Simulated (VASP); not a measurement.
The cell holds one PbS (rock salt) (100) slab, with vacuum along c, ions free to move until forces fall under 0.03 eV/Å, no reconstruction beyond this cell, dipole correction on. Ionisation potential and electron affinity count from the band edges of this four-layer slab as found on the k-mesh, without spin-orbit coupling. The mesh misses the zone-edge point onto which bulk PbS's band edges (at L) project, so the ionisation potential comes out too high and the electron affinity too low.

Data:

```
CELL_PARAMETERS angstrom
      4.17141     0.00000     0.00000
      0.00000     4.17141     0.00000
      0.00000     0.00000    26.69568
ATOMIC_POSITIONS crystal
  Pb 0.00000 0.50000 0.33677
  Pb 0.50000 0.00000 0.44131
  Pb 0.00000 0.50000 0.55869
  Pb 0.50000 0.00000 0.66323
  S  0.00000 0.50000 0.43904
  S  0.50000 0.00000 0.33861
  S  0.00000 0.50000 0.66139
  S  0.50000 0.00000 0.56096
```

Level of theory: PBEsol GGA, VASP's PBE PAW potentials (set 64) (plane waves; VASP 6.6.1). Numerical set-up: 400 eV cut-off, 5×5×1 Γ-centred mesh, Gaussian smearing of 0.050 eV, potentials Pb_d S.

Slab and bulk use different k-meshes, so the surface energy is good to a few per cent at best.

Predict its surface energy, and the ionisation potential and electron affinity that this mesh gives.

- surface energy = 0.22 J/m^2
- ionisation potential = 4.48 eV
- electron affinity = 3.20 eV

The cell is a thin slab with vacuum, built from PbS (rock salt): (100) face.
